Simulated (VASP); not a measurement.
Calculation: LDA (Ceperley-Alder, Perdew-Zunger), VASP's LDA PAW potentials (set 64) (plane waves; VASP).

Input for VASP

File KPOINTS:
```
k-points along high-symmetry lines
15
Line-mode
Reciprocal
  0.000000   0.000000   0.000000 ! GAMMA
  0.500000   0.000000   0.500000 ! X

  0.500000   0.000000   0.500000 ! X
  0.625000   0.250000   0.625000 ! U

  0.375000   0.375000   0.750000 ! K
  0.000000   0.000000   0.000000 ! GAMMA

  0.000000   0.000000   0.000000 ! GAMMA
  0.500000   0.500000   0.500000 ! L

  0.500000   0.500000   0.500000 ! L
  0.500000   0.250000   0.750000 ! W

  0.500000   0.250000   0.750000 ! W
  0.500000   0.000000   0.500000 ! X
```

### POSCAR
```
VN
2.8618680
  0.0000000000   0.7071066757   0.7071066757
  0.7071066757   0.0000000000   0.7071066757
  0.7071066757   0.7071066757   0.0000000000
V N
1 1
direct
  0.0000000000   0.0000000000   0.0000000000
  0.5000000000   0.5000000000   0.5000000000
```

INCAR:
```
SYSTEM = VN
PREC = Accurate
ENCUT = 520
EDIFF = 1E-7
NELM = 100
ALGO = Normal
LREAL = .FALSE.
LASPH = .TRUE.
ISMEAR = 0
SIGMA = 0.05
LMAXMIX = 4
LWAVE = .FALSE.
LCHARG = .FALSE.
LORBIT = 11
ICHARG = 11
```

POTCAR, in this order: V_sv N (LDA.64 set). Program: vasp_std. Read from the step before: CHGCAR.

What VASP printed:

**OSZICAR**
```
       N       E                     dE             d eps       ncg     rms          rms(c)
DAV:   1     0.139736733637E+03    0.13974E+03   -0.10401E+04  2340   0.162E+03
DAV:   2    -0.143100795586E+02   -0.15405E+03   -0.14777E+03  2545   0.414E+02
DAV:   3    -0.195031608171E+02   -0.51931E+01   -0.50986E+01  2491   0.790E+01
DAV:   4    -0.195528182714E+02   -0.49657E-01   -0.49602E-01  2453   0.766E+00
DAV:   5    -0.195533954526E+02   -0.57718E-03   -0.57693E-03  2524   0.766E-01
DAV:   6    -0.195534058903E+02   -0.10438E-04   -0.10440E-04  2502   0.870E-02
DAV:   7    -0.195534061387E+02   -0.24835E-06   -0.24870E-06  2361   0.121E-02
DAV:   8    -0.195534061479E+02   -0.92450E-08   -0.88698E-08  1540   0.194E-03
   1 F= -.19553406E+02 E0= -.19551631E+02  d E =-.355069E-02
```

OUTCAR:
```
 val. band max:       11.9953661932   @ k =   0.1071   0.1071   0.2143

 cond. band min:      12.0119373017   @ k =   0.2500   0.2500   0.2500



 k-point     1 :       0.0000    0.0000    0.0000
  band No.  band energies     occupation
      1     -52.0876      2.00000
      2     -26.1044      2.00000
      3     -26.1044      2.00000
      4     -26.1044      2.00000
      5      -5.5809      2.00000
      6      10.2599      2.00000
      7      10.2599      2.00000
      8      10.2599      2.00000
      9      10.8863      2.00000
     10      10.8863      2.00000
     11      10.8863      2.00000
     12      12.0126      0.93973
     13      12.0126      0.93971

 k-point     2 :       0.0357    0.0000    0.0357
  band No.  band energies     occupation
      1     -52.0859      2.00000
      2     -26.1121      2.00000
      3     -26.1070      2.00000
      4     -26.1070      2.00000
      5      -5.5423      2.00000
      6       9.8106      2.00000
      7      10.0463      2.00000
      8      10.0463      2.00000
      9      10.8472      2.00000
     10      11.1364      2.00000
     11      11.1364      2.00000
     12      12.0251      0.66875
     13      12.4327      0.00000

 k-point     3 :       0.0714    0.0000    0.0714
  band No.  band energies     occupation
      1     -52.0810      2.00000
      2     -26.1345      2.00000
      3     -26.1145      2.00000
      4     -26.1145      2.00000
      5      -5.4291      2.00000
      6       8.9760      2.00000
      7       9.7098      2.00000
      8       9.7098      2.00000
      9      10.7335      2.00000
     10      11.5786      2.00000
     11      11.5786      2.00000
     12      12.0619      0.14155
     13      13.1779      0.00000

 k-point     4 :       0.1071    0.0000    0.1071
  band No.  band energies     occupation
      1     -52.0732      2.00000
      2     -26.1703      2.00000
      3     -26.1267      2.00000
      4     -26.1267      2.00000
...
```

The density is held fixed in this step, so its total energy and stress have no physical meaning.

The compound is VN in the rock salt structure, which distorts at low temperature. It was relaxed first, which changed the volume by -7 %. The run is not spin-polarised, so no magnetic state was tried. VASP warned that the highest band is occupied, so more bands are needed.
